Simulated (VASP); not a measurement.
All values below come from PBEsol GGA, VASP's PBE PAW potentials (set 64) (plane waves; VASP).

Gaps are without spin-orbit coupling.

```yaml
volume_per_atom: 10.85 Å³/atom
band gap (over mesh and band path): 3.31 eV
smallest direct gap (over mesh and band path): 3.75 eV
hill_bulk_modulus: 254 GPa
hill_shear_modulus: 112 GPa
```

Q: Which relaxed crystal gives these values?
A) ZrO2, Fm-3m (225)
B) CaHI, P4/nmm (129)
C) KF, Fm-3m (225)
D) BaTiO3, Amm2 (38)

A: A, ZrO2, Fm-3m (225). This is the high-temperature cubic phase, relaxed within its symmetry; at 0 K it is unstable to shifts of the oxygen atoms.
